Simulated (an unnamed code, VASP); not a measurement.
## B3C in VASP and in the unnamed code

```
B C
1.0
    -2.11047    2.11047    2.11047
     2.11047   -2.11047    2.11047
     2.11047    2.11047   -2.11047
B C
3 1
Direct
  0.00000 0.50000 0.50000
  0.50000 0.00000 0.50000
  0.50000 0.50000 0.00000
  0.00000 0.00000 0.00000
```

Alike in both runs: task relaxation of cell and atoms; functional PBE; k mesh 6 × 6 × 6; occupations gaussian, width 0.1 eV; no spin polarisation.

```csv
,VASP,unnamed code
version,VASP 6.6.1,unnamed code
potentials or method,"VASP PAW PBE potentials, release 64 (B, C)","scalar-relativistic, plane waves, PAW"
plane-wave cutoff (eV),600,420
valence electrons in the cell,13,13
```

The unnamed code gave:

| Quantity | Value |
| --- | --- |
| gap on the k mesh at the Fermi level, each at its own relaxed structure (eV) | none |
| relaxed volume (Å³/atom) | 6.28 |
| relaxed cell length with the largest relative difference (Å) | 3.196 |
| energy change over the relaxation (meV/atom) | -638 |

Estimate VASP's values.

gap on the k mesh at the Fermi level, each at its own relaxed structure (eV): none; relaxed volume (Å³/atom): 6.27; relaxed cell length with the largest relative difference (Å): 3.194; energy change over the relaxation (meV/atom): -639.

A gap of «none» marks a metal or a gap that the smearing closes.

Caveats: the volume moved by over 15 % (VASP).

Run times:

|  | VASP | unnamed code |
| --- | --- | --- |
| wall time | not given | 3.1 s |
| run on | 1 core | 1 thread |
| processor | Intel Xeon 6975P-C (Granite Rapids) | Arm Neoverse V2 |
| launch command | `mpirun -np 1 vasp_std > vasp.out` | `dft run input.yaml --threads 1 --pin off --max-ram 2560MiB --backend cpu --events-out ev --progress --plain --runs-dir out` |

Each run was timed once on a shared host, so it is rough. The unnamed code's time covers its whole relaxation, of 6 steps. The unnamed code was a development build.
